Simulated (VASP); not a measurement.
Computed with r2SCAN meta-GGA, VASP's PBE PAW potentials (set 64) (plane waves; VASP).

VASP ran on this input.

**KPOINTS**
```
Automatic mesh
0
gamma
 8 8 8
0 0 0
```

File POSCAR:
```
Al3Sc
1
    4.0207133133     0.0000000000    -0.0000000000
    0.0000000000     4.0207133133     0.0000000000
   -0.0000000000     0.0000000000     4.0207133133
Sc Al
1 3
Direct
  0.0000000000   0.0000000000   0.0000000000
  0.0000000000   0.5000000000   0.5000000000
  0.5000000000   0.0000000000   0.5000000000
  0.5000000000   0.5000000000   0.0000000000
```

INCAR:
```
! general
SYSTEM =Al3Sc
PREC   =Accurate
ENCUT  =480   ! plane-wave cut-off (eV)
LREAL  =F
LASPH  =T

! electronic loop
EDIFF  =1E-7   ! SCF stop (eV)
NELM   =100   ! most electronic steps
ALGO   =Normal   ! blocked Davidson
LMAXMIX=4   ! l cut-off of mixed one-centre charges
LMIXTAU=T

! smearing
ISMEAR =1
SIGMA  =0.1   ! width (eV)

! functional
METAGGA=R2SCAN

! ions
IBRION =2   ! conjugate gradients
NSW    =40
ISIF   =3
EDIFFG =-0.01
PSTRESS=50

! output
LWAVE  =F
LCHARG =F
```

POTCAR, in this order: Sc_sv Al (PBE.64 set). Program: vasp_std.

What does the run give for the energy per atom (σ→0, without the pressure–volume term) and band gap (on the k-mesh)?

The energy per atom (σ→0) is -8.365 eV/atom. The band gap (on the k-mesh) is none (metal, semimetal or under 0.01 eV).

File OSZICAR:
```
...
DAV:  14    -0.334612847105E+02   -0.79806E-04   -0.14394E-04  1414   0.153E-01    0.159E-02
DAV:  15    -0.334613734098E+02   -0.88699E-04   -0.93108E-05  1082   0.111E-01    0.629E-03
DAV:  16    -0.334613749791E+02   -0.15693E-05   -0.19996E-05  1458   0.541E-02    0.509E-03
DAV:  17    -0.334613778347E+02   -0.28556E-05   -0.55261E-06  1416   0.348E-02    0.352E-03
DAV:  18    -0.334613786366E+02   -0.80195E-06   -0.98628E-07  1498   0.897E-03    0.129E-03
DAV:  19    -0.334613791078E+02   -0.47118E-06   -0.76131E-07  1160   0.833E-03    0.361E-04
DAV:  20    -0.334613791545E+02   -0.46665E-07   -0.25022E-08   556   0.207E-03
   1 F= -.31432908E+02 E0= -.31432400E+02  d E =-.314329E+02
```

The compound is Al3Sc in the L1_2 structure. It was relaxed first under an external pressure of 5 GPa. With PSTRESS set, F and E0 in the last line of OSZICAR include the pressure–volume term, while the energy per atom given above leaves it out.
